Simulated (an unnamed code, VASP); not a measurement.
**W2C: VASP beside the unnamed code**

Aim: how closely do two programs agree when they are given the same cell, functional and k mesh? The cell is taken from a series of runs on this material, whose earlier steps may have relaxed, scaled, displaced or heated it; both programs get it as it stands.

Method: plane waves, with VASP 6.6.1 beside it; PBE, in the unnamed code.

## 1. Starting point

The cell holds 3 atoms: 1 C and 2 W. Cell: a = 2.788 Å, b = 2.788 Å, c = 28.600 Å, α = 90.0°, β = 90.0°, γ = 120.0°. Vacuum lies along c.

As a file:

```cif
data_structure
_symmetry_space_group_name_H-M 'P 1'
_symmetry_Int_Tables_number 1
_cell_length_a 2.7877
_cell_length_b 2.7877
_cell_length_c 28.6000
_cell_angle_alpha 90.000
_cell_angle_beta 90.000
_cell_angle_gamma 120.000
_cell_volume 192.48
loop_
_atom_site_label
_atom_site_type_symbol
_atom_site_fract_x
_atom_site_fract_y
_atom_site_fract_z
_atom_site_occupancy
C1 C 0.00000 0.00000 0.34965 1
W2 W 0.33333 0.66667 0.39770 1
W3 W 0.66667 0.33333 0.30161 1
```

## 2. VASP: zone-centre phonons, PBE

Second derivatives magnify differences that forces hide, and they need a tight electronic threshold.

Lines of VASP's logs that name or quote its potential files are left out.

Input file INCAR:

```
SYSTEM = W2C
PREC = Accurate
ENCUT = 600
EDIFF = 1E-08
NELM = 120
ISMEAR = 1
SIGMA = 0.2
LREAL = .FALSE.
ALGO = Normal
GGA = PE
NBANDS = 14
LASPH = .TRUE.
LORBIT = 11
LWAVE = .FALSE.
LCHARG = .FALSE.
ISIF = 2
IBRION = 8
GGA_COMPAT = .FALSE.
NELMDL = -8
KPAR = 2
```

Input file POSCAR:

```
W2C
1.0
    2.7877104739      0.0000000000      0.0000000000
   -1.3938552370      2.4142280888      0.0000000000
    0.0000000000      0.0000000000     28.6000000000
C W
1 2
Direct
    0.0000000000      0.0000000000      0.3496503497
    0.3333333333      0.6666666667      0.3976950456
    0.6666666667      0.3333333333      0.3016056538
```

Input file KPOINTS:

```
Automatic mesh
0
Gamma
18 18 1
0 0 0
```

PAW data sets: C and W (PBE family, release 64).

On the command line:

```bash
$ mpirun -np 2 vasp_std
```

Numbers of over 12 decimals in the logs are rounded to 6 here.

The program printed:

```text
[banner, memory and clock lines left out]
running    2 mpi-ranks, on    1 nodes
 distrk:  each k-point on    1 cores,    2 groups
 distr:  one band on    1 cores,    1 groups

 POSCAR found type information on POSCAR C W
 POSCAR found :  2 types and       3 ions
 LDA part: xc-table for (Slater+PW92), standard interpolation
 POSCAR, INCAR and KPOINTS ok, starting setup
 FFT: planning ... GRIDC
 FFT: planning ... GRID_SOFT
 FFT: planning ... GRID
 WAVECAR not read
 entering main loop
       N       E                     dE             d eps       ncg     rms          rms(c)
DAV:   1     0.109599704372E+03    0.10960E+03   -0.56606E+03  1036   0.921E+02
DAV:   2    -0.230642860865E+02   -0.13266E+03   -0.12484E+03  1830   0.187E+02
DAV:   3    -0.361161007258E+02   -0.13052E+02   -0.12637E+02  1464   0.687E+01
DAV:   4    -0.365597315053E+02   -0.44363E+00   -0.43764E+00  1504   0.145E+01
DAV:   5    -0.365723472375E+02   -0.12616E-01   -0.12604E-01  1448   0.209E+00
DAV:   6    -0.365729428088E+02   -0.59557E-03   -0.59551E-03  1576   0.395E-01
DAV:   7    -0.365729540370E+02   -0.11228E-04   -0.11228E-04  1492   0.444E-02
DAV:   8    -0.365729542790E+02   -0.24206E-06   -0.24170E-06  1598   0.565E-03    0.385E+01
DAV:   9    -0.323694181610E+02    0.42035E+01   -0.18150E+01  1460   0.261E+01    0.139E+01
DAV:  10    -0.320730820209E+02    0.29634E+00   -0.17637E+00  1198   0.975E+00    0.729E+00
DAV:  11    -0.320190475037E+02    0.54035E-01   -0.23569E-01  1432   0.367E+00    0.920E-01
DAV:  12    -0.320114774334E+02    0.75701E-02   -0.34546E-02  1486   0.118E+00    0.315E-01
DAV:  13    -0.320103468879E+02    0.11305E-02   -0.51856E-03  1556   0.497E-01    0.106E-01
DAV:  14    -0.320101874049E+02    0.15948E-03   -0.29564E-04  1526   0.125E-01    0.598E-02
[...]
DAV:  21    -0.320105489068E+02   -0.14471E-04   -0.89430E-07  1336   0.291E-03    0.154E-03
DAV:  22    -0.320105555096E+02   -0.66027E-05   -0.21679E-07  1228   0.116E-03    0.427E-04
DAV:  23    -0.320105590044E+02   -0.34948E-05   -0.97944E-08  1246   0.849E-04    0.117E-04
DAV:  24    -0.320105609896E+02   -0.19852E-05   -0.65542E-08  1148   0.541E-04    0.169E-04
DAV:  25    -0.320105612911E+02   -0.30145E-06   -0.49766E-09  1176   0.213E-04    0.512E-05
DAV:  26    -0.320105614279E+02   -0.13682E-06   -0.27636E-09  1048   0.173E-04    0.542E-05
DAV:  27    -0.320105614448E+02   -0.16905E-07   -0.28618E-10   986   0.794E-05    0.143E-05
DAV:  28    -0.320105614540E+02   -0.92039E-08   -0.16563E-10   872   0.428E-05
   1 F= -.32010561E+02 E0= -.32009980E+02  d E =-.174409E-02
 Linear response reoptimize wavefunctions to high precision
DAV:   1    -0.320105614554E+02   -0.14140E-08   -0.20338E-11  1040   0.227E-05
DAV:   2    -0.320105614554E+02    0.63665E-11    0.11500E-11   722   0.988E-06
 Linear response DOF=           4
 Linear response progress:
  Degree of freedom:   1/  4
       N       E                     dE             d eps       ncg     rms          rms(c)
RMM:   1    -0.120031048941E+00   -0.12003E+00    0.52480E-02  6209   0.202E+00
RMM:   2    -0.118107905952E+00    0.19231E-02   -0.39262E-03  4107   0.503E-01    0.260E-01
RMM:   3    -0.118383164009E+00   -0.27526E-03   -0.87449E-04  3982   0.182E-01    0.138E-01
RMM:   4    -0.119544221427E+00   -0.11611E-02   -0.80596E-04  3881   0.163E-01    0.243E-02
RMM:   5    -0.119386607951E+00    0.15761E-03   -0.36591E-05  4201   0.413E-02    0.247E-03
RMM:   6    -0.119413495581E+00   -0.26888E-04   -0.30298E-06  4470   0.868E-03    0.140E-03
RMM:   7    -0.119399954711E+00    0.13541E-04   -0.51803E-07  4303   0.294E-03    0.360E-04
RMM:   8    -0.119404066655E+00   -0.41119E-05   -0.21810E-07  4461   0.968E-04    0.147E-04
RMM:   9    -0.119402980190E+00    0.10865E-05   -0.23818E-07  4483   0.354E-04    0.120E-05
RMM:  10    -0.119403018267E+00   -0.38076E-07   -0.69274E-08  4815   0.920E-05    0.826E-06
RMM:  11    -0.119402984184E+00    0.34082E-07   -0.20332E-08  4548   0.296E-05    0.289E-06
RMM:  12    -0.119403014447E+00   -0.30262E-07   -0.79084E-09  4703   0.104E-05    0.108E-06
RMM:  13    -0.119403015076E+00   -0.62947E-09    0.14546E-09  3856   0.429E-06    0.192E-07
 first order change of Fermi-energy   0.94122E-03
 force on displaced ion       1 direction 1 : -14.749   0.000   0.000
 Linear response progress:
  Degree of freedom:   2/  4
       N       E                     dE             d eps       ncg     rms          rms(c)
RMM:   1    -0.147043312965E+00   -0.14704E+00    0.18232E-01  2517   0.227E+00
RMM:   2    -0.150134188894E+00   -0.30909E-02   -0.49432E-03  1682   0.571E-01    0.649E-01
RMM:   3    -0.151515040838E+00   -0.13809E-02   -0.44314E-03  1717   0.365E-01    0.504E-01
RMM:   4    -0.153524254782E+00   -0.20092E-02   -0.63062E-03  1961   0.344E-01    0.300E-01
RMM:   5    -0.150586684400E+00    0.29376E-02   -0.22546E-03  1661   0.240E-01    0.282E-02
RMM:   6    -0.150353552762E+00    0.23313E-03   -0.98487E-05  1667   0.597E-02    0.117E-02
RMM:   7    -0.150318990195E+00    0.34563E-04   -0.50465E-06  1829   0.124E-02    0.339E-03
RMM:   8    -0.150308347787E+00    0.10642E-04   -0.48406E-07  1789   0.368E-03    0.749E-04
RMM:   9    -0.150304794342E+00    0.35534E-05    0.35854E-08  1783   0.115E-03    0.254E-04
RMM:  10    -0.150306203253E+00   -0.14089E-05    0.87852E-08  1747   0.593E-04    0.226E-04
RMM:  11    -0.150305724885E+00    0.47837E-06   -0.56722E-09  1849   0.512E-04    0.108E-04
RMM:  12    -0.150305799664E+00   -0.74778E-07    0.12739E-07  1890   0.270E-04    0.388E-05
RMM:  13    -0.150305837851E+00   -0.38187E-07    0.84122E-08  1927   0.165E-04    0.232E-05
RMM:  14    -0.150305857941E+00   -0.20090E-07    0.20168E-08  1880   0.694E-05    0.116E-05
RMM:  15    -0.150305836004E+00    0.21937E-07    0.43126E-09  1907   0.939E-05    0.857E-06
RMM:  16    -0.150305829008E+00    0.69959E-08    0.26172E-08  1818   0.213E-05    0.231E-06
 first order change of Fermi-energy  -0.15189E-02
 force on displaced ion       1 direction 3 :  -0.000   0.000 -24.549
 Linear response progress:
  Degree of freedom:   3/  4
       N       E                     dE             d eps       ncg     rms          rms(c)
RMM:   1    -0.110185942254E+00   -0.11019E+00   -0.98139E-02  8133   0.198E+00
RMM:   2    -0.107933602824E+00    0.22523E-02   -0.29770E-03  7070   0.361E-01    0.198E-01
RMM:   3    -0.106823592281E+00    0.11100E-02   -0.51577E-04  7326   0.133E-01    0.118E-01
RMM:   4    -0.106224502810E+00    0.59909E-03   -0.62486E-04  7256   0.152E-01    0.211E-02
RMM:   5    -0.106237059011E+00   -0.12556E-04   -0.10779E-05  8135   0.188E-02    0.277E-03
RMM:   6    -0.106237078821E+00   -0.19810E-07   -0.81356E-07  7900   0.401E-03    0.850E-04
RMM:   7    -0.106236314528E+00    0.76429E-06   -0.17908E-07  8339   0.138E-03    0.772E-04
RMM:   8    -0.106234961488E+00    0.13530E-05   -0.20455E-07  7940   0.764E-04    0.176E-04
RMM:   9    -0.106234344013E+00    0.61748E-06   -0.25374E-07  8424   0.273E-04    0.510E-05
RMM:  10    -0.106234350546E+00   -0.65335E-08   -0.17308E-07  8242   0.102E-04    0.122E-05
RMM:  11    -0.106234381176E+00   -0.30630E-07   -0.59645E-08  8681   0.304E-05    0.545E-06
RMM:  12    -0.106234405924E+00   -0.24748E-07   -0.56334E-09  7999   0.132E-05    0.140E-06
RMM:  13    -0.106234408858E+00   -0.29346E-08   -0.95266E-09  7897   0.536E-06    0.544E-07
 first order change of Fermi-energy   0.39757E-03
 force on displaced ion       2 direction 1 :  -7.634   0.001   0.001
 Linear response progress:
  Degree of freedom:   4/  4
       N       E                     dE             d eps       ncg     rms          rms(c)
RMM:   1    -0.164823784419E+00   -0.16482E+00   -0.10385E-01  1852   0.193E+00
RMM:   2    -0.160520883827E+00    0.43029E-02   -0.34826E-03  1628   0.422E-01    0.537E-01
RMM:   3    -0.160314666739E+00    0.20622E-03   -0.78199E-04  1778   0.160E-01    0.311E-01
RMM:   4    -0.160549859521E+00   -0.23519E-03   -0.39087E-04  1664   0.116E-01    0.932E-02
RMM:   5    -0.160519113262E+00    0.30746E-04   -0.25996E-04  1810   0.907E-02    0.653E-02
RMM:   6    -0.160382690210E+00    0.13642E-03   -0.11609E-04  1703   0.421E-02    0.951E-03
RMM:   7    -0.160344823810E+00    0.37866E-04   -0.37427E-06  1719   0.144E-02    0.201E-03
RMM:   8    -0.160344060115E+00    0.76370E-06   -0.85698E-07  1795   0.310E-03    0.822E-04
RMM:   9    -0.160343695079E+00    0.36504E-06    0.22065E-08  1791   0.797E-04    0.352E-04
RMM:  10    -0.160343312031E+00    0.38305E-06   -0.10647E-08  1765   0.532E-04    0.125E-04
RMM:  11    -0.160343184586E+00    0.12744E-06   -0.33709E-08  1874   0.167E-04    0.362E-05
RMM:  12    -0.160343472930E+00   -0.28834E-06   -0.62255E-08  1821   0.110E-04    0.146E-05
RMM:  13    -0.160343602755E+00   -0.12983E-06   -0.11920E-07  1901   0.527E-05    0.147E-05
RMM:  14    -0.160343790264E+00   -0.18751E-06    0.10655E-08  1886   0.568E-05    0.818E-06
RMM:  15    -0.160343908044E+00   -0.11778E-06   -0.24545E-08  1922   0.416E-05    0.338E-06
RMM:  16    -0.160343917410E+00   -0.93658E-08   -0.33228E-10  1795   0.116E-05    0.198E-06
 first order change of Fermi-energy   0.36248E+00
 force on displaced ion       2 direction 3 :   0.000   0.000 -17.457
 Linear response finished
```

From OUTCAR (step 2):

```text
ion  position               nearest neighbor table
   1  0.000  0.000  0.350-   3 2.12   2 2.12   3 2.12   2 2.12   3 2.12   2 2.12
   2  0.333  0.667  0.398-   1 2.12   1 2.12   1 2.12   3 3.18   3 3.18   3 3.18
   3  0.667  0.333  0.302-   1 2.12   1 2.12   1 2.12   2 3.18   2 3.18   2 3.18

  LATTYP: Found a hexagonal cell.
 ALAT       =     2.7877104739
 C/A-ratio  =    10.2593150429

 Subroutine GETGRP returns: Found 12 space group operations
 (whereof  6 operations were pure point group operations)

The static configuration has the point symmetry C_3v.
 The point group associated with its full space group is D_3d.

 Found     37 irreducible k-points:

   k-points           NKPTS =     37   k-points in BZ     NKDIM =     37   number of bands    NBANDS=     14

   dimension x,y,z NGX =    24 NGY =   24 NGZ =  240
   dimension x,y,z NGXF=    48 NGYF=   48 NGZF=  480

   ENCUT  =  600.0 eV  44.10 Ry    6.64 a.u.   5.57  5.57 57.12*2*pi/ulx,y,z

   NELECT =      16.0000    total number of electrons

 k-points in reciprocal lattice and weights: Automatic mesh
   0.00000000  0.00000000  0.00000000       0.003
   0.05555556 -0.00000000  0.00000000       0.019
   0.11111111 -0.00000000  0.00000000       0.019
   0.16666667 -0.00000000  0.00000000       0.019
   0.22222222  0.00000000  0.00000000       0.019
   0.27777778 -0.00000000  0.00000000       0.019
   0.33333333  0.00000000  0.00000000       0.019
   0.38888889  0.00000000  0.00000000       0.019
   0.44444444  0.00000000  0.00000000       0.019
[...]
0.33333333  0.27777778  0.00000000       0.037
   0.33333333  0.33333333  0.00000000       0.006

 average (electrostatic) potential at core
       1 -57.9249       2 -48.3543       3 -48.3543

  Total        4.6884777      4.6884777      0.0332872     -0.0000000      0.0000000      0.0000000
  in kB       39.0256761     39.0256761      0.2770738     -0.0000000      0.0000000      0.0000000
  external PRESSURE =      26.1094753 kB  Pullay stress =       0.0000000 kB

  energy-cutoff  :      600.00
  volume of cell :      192.48
      direct lattice vectors                 reciprocal lattice vectors
     2.787710474  0.000000000  0.000000000     0.358717309  0.207105535  0.000000000
    -1.393855237  2.414228089  0.000000000     0.000000000  0.414211070  0.000000000
     0.000000000  0.000000000 28.600000000     0.000000000  0.000000000  0.034965035

 POSITION                                       TOTAL-FORCE (eV/Angst)
 -----------------------------------------------------------------------------------
      0.00000      0.00000     10.00000         0.000000      0.000000      0.000000
     -0.00000      1.60949     11.37408        -0.000000     -0.000000      0.020963
      1.39386      0.80474      8.62592        -0.000000      0.000000     -0.020963
 -----------------------------------------------------------------------------------
    total drift:                                0.000000     -0.000000     -0.000005

 Eigenvectors and eigenvalues of the dynamical matrix
 ----------------------------------------------------

   1 f  =   22.712267 THz   142.705381 2PiTHz  757.599674 cm-1    93.930346 meV
             X         Y         Z           dx          dy          dz
      0.000000  0.000000 10.000000     0.000000   -0.000000    0.984052
     -0.000000  1.609485 11.374078    -0.000000    0.000000   -0.125782
      1.393855  0.804743  8.625922    -0.000000    0.000000   -0.125782

   2 f  =   17.604541 THz   110.612593 2PiTHz  587.224279 cm-1    72.806499 meV
             X         Y         Z           dx          dy          dz
      0.000000  0.000000 10.000000     0.648399   -0.740230    0.000000
     -0.000000  1.609485 11.374078    -0.082873    0.094610    0.000000
      1.393855  0.804743  8.625922    -0.082873    0.094610    0.000000

   3 f  =   17.604541 THz   110.612593 2PiTHz  587.224279 cm-1    72.806499 meV
             X         Y         Z           dx          dy          dz
      0.000000  0.000000 10.000000    -0.740230   -0.648399    0.000000
     -0.000000  1.609485 11.374078     0.094610    0.082873   -0.000000
      1.393855  0.804743  8.625922     0.094610    0.082873    0.000000

   4 f  =    5.485528 THz    34.466586 2PiTHz  182.977505 cm-1    22.686309 meV
             X         Y         Z           dx          dy          dz
      0.000000  0.000000 10.000000    -0.000000    0.000000    0.000000
     -0.000000  1.609485 11.374078     0.000000   -0.000000   -0.707107
      1.393855  0.804743  8.625922    -0.000000    0.000000    0.707107

   5 f  =    3.239085 THz    20.351774 2PiTHz  108.044260 cm-1    13.395775 meV
             X         Y         Z           dx          dy          dz
      0.000000  0.000000 10.000000    -0.000000   -0.000000    0.000000
     -0.000000  1.609485 11.374078    -0.465848    0.531964   -0.000000
      1.393855  0.804743  8.625922     0.465848   -0.531964    0.000000

   6 f  =    3.239085 THz    20.351774 2PiTHz  108.044260 cm-1    13.395775 meV
             X         Y         Z           dx          dy          dz
      0.000000  0.000000 10.000000    -0.000000   -0.000000    0.000000
     -0.000000  1.609485 11.374078     0.531964    0.465848   -0.000000
      1.393855  0.804743  8.625922    -0.531964   -0.465848    0.000000

   7 f/i=    0.000315 THz     0.001980 2PiTHz    0.010514 cm-1     0.001304 meV
             X         Y         Z           dx          dy          dz
      0.000000  0.000000 10.000000    -0.154788   -0.087630    0.000000
     -0.000000  1.609485 11.374078    -0.605528   -0.342807    0.000000
      1.393855  0.804743  8.625922    -0.605528   -0.342807    0.000000

   8 f/i=    0.000315 THz     0.001980 2PiTHz    0.010514 cm-1     0.001304 meV
             X         Y         Z           dx          dy          dz
      0.000000  0.000000 10.000000    -0.087630    0.154788   -0.000000
     -0.000000  1.609485 11.374078    -0.342807    0.605528   -0.000000
      1.393855  0.804743  8.625922    -0.342807    0.605528   -0.000000

   9 f/i=    0.000651 THz     0.004091 2PiTHz    0.021719 cm-1     0.002693 meV
             X         Y         Z           dx          dy          dz
      0.000000  0.000000 10.000000     0.000000   -0.000000   -0.177882
     -0.000000  1.609485 11.374078     0.000000   -0.000000   -0.695830
      1.393855  0.804743  8.625922     0.000000   -0.000000   -0.695830

 ELASTIC MODULI CONTR FROM IONIC RELAXATION (kBar)
 Direction    XX          YY          ZZ          XY          YZ          ZX
 --------------------------------------------------------------------------------
 XX        -252.4208    -99.4461   -353.8916      0.0000    109.3910     -0.0000
 YY         -99.4461   -252.4208   -353.8916      0.0000   -109.3910      0.0000
 ZZ        -353.8916   -353.8916   -711.8556      0.0000     -0.0000      0.0000
 XY           0.0000      0.0000      0.0000    -76.4874      0.0000    115.0947
 YZ         109.3910   -109.3910     -0.0000      0.0000   -156.4493      0.0000
 ZX          -0.0000      0.0000      0.0000    115.0947      0.0000   -173.1892
 --------------------------------------------------------------------------------
```

The data set W keeps the semicore shell frozen, which is cheaper and a little less accurate.

[end of part 1 of 2]

[Lines on the potential files, build, host, timing and source positions are cut from VASP's logs without a mark.]

[Logs are printed without paths, hosts, clocks, repeated set-up lines and the standing remarks that a program may print on its own settings, such as how far it seeks lower states.]

[Hosts, paths, dates, database ids (printed as entryN), source tags and the programs' standing remarks are cut or masked in the printed files.]

[VASP runs that did not converge can be left out without a line of their own.]
